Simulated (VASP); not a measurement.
Sn (diamond) is relaxed at rising pressure, each step from the one before. Symmetry mostly holds the structure type, and other phases were not tried. The mesh and the smearing change along the series, which can leave small steps in it.

Input:

```yaml
crystal:
  lattice:
    - [0.00000, 3.26896, 3.26896]
    - [3.26896, 0.00000, 3.26896]
    - [3.26896, 3.26896, 0.00000]
  atoms:
    - { symbol: Sn, position: [0.00000, 0.00000, 0.00000] }
    - { symbol: Sn, position: [0.25000, 0.25000, 0.25000] }
```

Calculation: PBEsol GGA, VASP's PBE PAW potentials (set 64) (plane waves; VASP). Run with 500 eV cut-off, 10×10×10 Γ-centred mesh, first-order Methfessel-Paxton smearing of 0.10 eV (at 10 and 20 GPa Gaussian smearing of 0.05 eV), potentials Sn_d.

```
P (GPa)  V (Å³/atom)  H − H(0) (eV/atom)  space group    k-mesh
-------  -----------  ------------------  -----------  --------
0              34.93               0.000        Fd-3m  10×10×10
5              31.75               1.037        Fd-3m  10×10×10
10               [?]                 [?]        Fd-3m     7×7×7
20             27.00               3.761        Fd-3m     8×8×8
30               [?]                 [?]        Fd-3m  11×11×11
45             23.28               7.648        Fd-3m  11×11×11
```

Problem. Complete the blanks.

Solution. 
- 10, V (Å³/atom): 29.68
- 10, H − H(0) (eV/atom): 2.002
- 30, V (Å³/atom): 25.17
- 30, H − H(0) (eV/atom): 5.384

Pressures at which the relaxation failed are left out.

The compound is Sn in the diamond structure, grey tin, stable below 13 °C at ambient pressure. Under pressure tin takes denser structures, so the compressed diamond cells here are hypothetical.
